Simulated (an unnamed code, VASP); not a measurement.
# RuS2 in two plane-wave programs, part 2 of 2

One calculation is typed for both programs; each brings its own data sets. How far apart do they land? Of the first pair: The structure shown is the start of the unnamed-code relaxation below; VASP solves that cell, so the two are compared at the walk's first step.

VASP 6.6.1 and the unnamed code.

So far: Set-up; the unnamed code: relaxation, PBE; VASP: single point, PBE, start cell, pair 1.

## Step 3: VASP: single point, PBE, start cell, pair 1 (continued)

Level of this step: PBE, no spin polarisation; plane waves and PAW (Ru_pv, S) (VASP).

Numbers of over 12 decimals in the logs are rounded to 6 here.

Parts of OUTCAR (step 3):

```text
ion  position               nearest neighbor table
   1  0.000  0.000  0.319-   2 2.47   2 2.47   2 2.47   3 2.47   3 2.47   3 2.47
   2  0.333  0.667  0.368-   1 2.47   1 2.47   1 2.47
   3  0.667  0.333  0.270-   1 2.47   1 2.47   1 2.47

  LATTYP: Found a hexagonal cell.
 ALAT       =     3.4580000000
 C/A-ratio  =     8.5648311163

 Subroutine GETGRP returns: Found 12 space group operations
 (whereof  6 operations were pure point group operations)

The static configuration has the point symmetry C_3v.
 The point group associated with its full space group is D_3d.

 Found     12 irreducible k-points:

   k-points           NKPTS =     12   k-points in BZ     NKDIM =     12   number of bands    NBANDS=     19

   dimension x,y,z NGX =    24 NGY =   24 NGZ =  196
   dimension x,y,z NGXF=    48 NGYF=   48 NGZF=  392

   ENCUT  =  400.0 eV  29.40 Ry    5.42 a.u.   5.64  5.64 48.30*2*pi/ulx,y,z

   NELECT =      26.0000    total number of electrons

 k-points in reciprocal lattice and weights: Automatic mesh
   0.00000000  0.00000000  0.00000000       0.012
   0.11111111  0.00000000  0.00000000       0.074
   0.22222222  0.00000000  0.00000000       0.074
   0.33333333 -0.00000000  0.00000000       0.074
   0.44444444  0.00000000  0.00000000       0.074
   0.11111111  0.11111111  0.00000000       0.074
   0.22222222  0.11111111  0.00000000       0.148
   0.33333333  0.11111111  0.00000000       0.148
   0.44444444  0.11111111  0.00000000       0.074
   0.22222222  0.22222222  0.00000000       0.074
   0.33333333  0.22222222  0.00000000       0.148
   0.33333333  0.33333333  0.00000000       0.025

 dipolmoment           0.000000      0.000000      0.000007 electrons x Angstroem

 average (electrostatic) potential at core
       1 -83.4015       2 -95.1816       3 -95.1816

 E-fermi :  -3.4888

 k-point     1 :       0.0000    0.0000    0.0000
  band No.  band energies     occupation
    ...
     10      -5.0146      2.00000
     11      -5.0146      2.00000
     12      -4.1172      2.00000
     13      -3.8037      2.00000
     14      -3.8037      2.00000
     15      -0.8407      0.00000
     16      -0.8407      0.00000
     17       1.4356      0.00000
     18       1.7856      0.00000
     19       2.1705      0.00000

 k-point     2 :       0.1111    0.0000    0.0000
  band No.  band energies     occupation
    ...
     10      -5.2627      2.00000
     11      -4.8709      2.00000
     12      -4.4853      2.00000
     13      -3.5784      1.97754
     14      -3.5103      1.49001
     15      -1.3445      0.00000
     16      -0.9611      0.00000
     17       1.7267      0.00000
     18       1.9894      0.00000
     19       2.3859      0.00000

 k-point     3 :       0.2222    0.0000    0.0000
  band No.  band energies     occupation
    ...
      8      -7.2759      2.00000
      9      -6.7474      2.00000
     10      -5.5399      2.00000
     11      -4.7730      2.00000
     12      -4.7067      2.00000
     13      -3.3983      0.02142
     14      -3.3352      0.00092
     15      -1.7972      0.00000
     16      -1.1100      0.00000
     17       2.3823      0.00000
    ...

  Total       -3.7245241     -3.7245244     -4.8467235      0.0000000      0.0000000      0.0000000
  in kB      -19.4561516    -19.4561536    -25.3182921      0.0000000      0.0000000      0.0000000
  external PRESSURE =     -21.4101991 kB  Pullay stress =       0.0000000 kB

  energy-cutoff  :      400.00
  volume of cell :      306.71
      direct lattice vectors                 reciprocal lattice vectors
     3.458000000  0.000000000  0.000000000     0.289184500  0.166960740  0.000000000
    -1.729000000  2.994716000  0.000000000     0.000000000  0.333921480  0.000000000
     0.000000000  0.000000000 29.617186000     0.000000000  0.000000000  0.033764180

 POSITION                                       TOTAL-FORCE (eV/Angst)
 -----------------------------------------------------------------------------------
      0.00000      0.00000      9.45430         0.000000      0.000000      0.000000
      0.00000      1.99648     10.90859         0.000000      0.000000     -1.630056
      1.72900      0.99824      8.00000        -0.000000     -0.000000      1.630056
 -----------------------------------------------------------------------------------
    total drift:                                0.000000      0.000000      0.000891

  FREE ENERGIE OF THE ION-ELECTRON SYSTEM (eV)
  ---------------------------------------------------
  free  energy   TOTEN  =       -17.5553247551 eV

  energy  without entropy=      -17.5377379017  energy(sigma->0) =      -17.54653133

 vacuum level on the upper side and lower side of the slab         2.131         2.131

 total charge
# of ion       s       p       d       tot
------------------------------------------
    1        0.301   6.226   5.854  12.382
    2        1.365   2.242   0.000   3.607
    3        1.365   2.242   0.000   3.607
--------------------------------------------------
tot          3.030  10.710   5.854  19.595

[... 3 further parts left out ...]
```

This run has no spin polarisation, so a moment on Ru, if there is one, isn't seen.

## Step 4: Differences

Known differences besides the potentials themselves: the unnamed code cuts the interaction across the vacuum, VASP repeats the sheet with a dipole correction (LDIPOL); the data sets hold 28 valence electrons in the unnamed code (on its default PAW (the set named soft_2) files) and 26 in VASP; the cutoff is 420 eV in the unnamed code and 400 eV in VASP. Total energies have different zeros and are not compared.

Forces (eV/Å; atoms numbered as in POSCAR):

```
atom       unnamed x, y, z          VASP x, y, z
 Ru1   0.000, 0.000, 0.000   0.000, 0.000, 0.000
  S2  0.000, 0.000, -1.622  0.000, 0.000, -1.630
  S3   0.000, 0.000, 1.622   0.000, 0.000, 1.630
```

The forces differ by 3.7 meV/Å r.m.s., which is 0.5 % of the r.m.s. force of 0.768 eV/Å (both taken over all components). Where the cell holds vacuum, a pressure given here is an average over it and none of the material.

## Step 5: unnamed code: relaxation, PBE

This run makes the geometry at which the two programs are then compared.

The structure compared here is the end of the unnamed-code relaxation.

This is the run of step 2 again, met here at its other cell.

## Step 6: VASP: single point, PBE, relaxed cell, pair 2

The same cell, functional, mesh and smearing now go to VASP, with its own data sets.

Contents of INCAR:

```
SYSTEM = RuS2
PREC = Accurate
ENCUT = 400
EDIFF = 1E-06
NELM = 120
ISMEAR = -1
SIGMA = 0.02
LREAL = .FALSE.
ALGO = Normal
GGA = PE
NBANDS = 19
LASPH = .TRUE.
LORBIT = 11
LWAVE = .FALSE.
LCHARG = .FALSE.
ISIF = 2
LDIPOL = .TRUE.
IDIPOL = 3
DIPOL = 0.5 0.5 0.319
LVHAR = .TRUE.
GGA_COMPAT = .FALSE.
NELMDL = -8
```

Contents of POSCAR:

```
RuS2
1.0
    3.4635032785      0.0000000000      0.0000000000
   -1.7317516393      2.9994818253      0.0000000000
    0.0000000000      0.0000000000     29.6171864928
Ru S
1 2
Direct
    0.0000000000      0.0000000000      0.3192165679
    0.3333333333      0.6666666667      0.3623002021
    0.6666666667      0.3333333333      0.2761329337
```

Contents of KPOINTS:

```
Automatic mesh
0
Gamma
9 9 1
0 0 0
```

PAW data sets: Ru_pv and S (PBE family, release 64).

Started as:

```sh
> mpirun -np 1 vasp_std
```

The log of the run:

```text
[... set-up lines as in an earlier step ...]
 entering main loop
       N       E                     dE             d eps       ncg     rms          rms(c)
DAV:   1     0.125437324102E+03    0.12544E+03   -0.11057E+04   648   0.828E+02
DAV:   2    -0.784638451721E+01   -0.13328E+03   -0.13144E+03   645   0.187E+02
DAV:   3    -0.189105210560E+02   -0.11064E+02   -0.10956E+02   617   0.520E+01
DAV:   4    -0.191033920677E+02   -0.19287E+00   -0.19267E+00   646   0.772E+00
[...]
DAV:  25    -0.178758542854E+02   -0.19936E-05   -0.47545E-08   300   0.130E-03    0.404E-04
DAV:  26    -0.178758559890E+02   -0.17036E-05   -0.44370E-08   328   0.726E-04    0.436E-04
DAV:  27    -0.178758568827E+02   -0.89376E-06   -0.21537E-08   288   0.691E-04
   1 F= -.17875857E+02 E0= -.17869662E+02  d E =-.123894E-01
```

OUTCAR, selected parts (step 6):

```text
  Total       -0.1750552     -0.1750552     -0.1400659      0.0000000      0.0000000      0.0000000
  in kB       -0.9115486     -0.9115486     -0.7293521      0.0000000      0.0000000      0.0000000
  external PRESSURE =      -0.8508165 kB  Pullay stress =       0.0000000 kB

 POSITION                                       TOTAL-FORCE (eV/Angst)
 -----------------------------------------------------------------------------------
      0.00000      0.00000      9.45430         0.000000     -0.000000      0.000000
     -0.00000      1.99965     10.73031        -0.000000     -0.000000     -0.013518
      1.73175      0.99983      8.17828         0.000000      0.000000      0.013518
 -----------------------------------------------------------------------------------
    total drift:                               -0.000000      0.000000     -0.000093

  FREE ENERGIE OF THE ION-ELECTRON SYSTEM (eV)
  ---------------------------------------------------
  free  energy   TOTEN  =       -17.8758568827 eV

  energy  without entropy=      -17.8634674890  energy(sigma->0) =      -17.86966219

[... 1 part as in an earlier step ...]

[... 2 further parts left out ...]
[key lines of the parts left out:]
E-fermi :  -3.4440
```

## Step 7: Differences

What differs besides the data sets and the points named for the pairs above, as far as they apply: the data sets hold 28 valence electrons in the unnamed code (on its default PAW (the set named soft_2) files) and 26 in VASP. Total energies have different zeros and are not compared.

The largest component of a force difference here is 12 meV/Å. Where the cell holds vacuum, a pressure given here is an average over it and none of the material.

## Step 8: What came out

```
r.m.s. force difference (single point, PBE, start cell, pair 1)   : 0.48 % of the r.m.s. force
r.m.s. force difference (single point, PBE, relaxed cell, pair 2) : 5.6 meV/Å
```

What this shows: The r.m.s. force difference is 5.6 meV/Å (single point, PBE, relaxed cell, pair 2), within the 12 meV/Å picked in this series as the mark of a large difference. The data sets hold unlike numbers of valence electrons (28 in the unnamed code and 26 in VASP), so part of the differences may come from the potentials. Such differences can come from data sets, numerical settings and the points named under the comparisons, not from the functional's error against experiment.

[Lines on the potential files, build, host, timing and source positions are cut from VASP's logs without a mark.]

[Logs are printed without paths, hosts, clocks, repeated set-up lines and the standing remarks that a program may print on its own settings, such as how far it seeks lower states.]

[Hosts, paths, dates, database ids (printed as entryN), source tags and the programs' standing remarks are cut or masked in the printed files.]

[VASP runs that did not converge can be left out without a line of their own.]
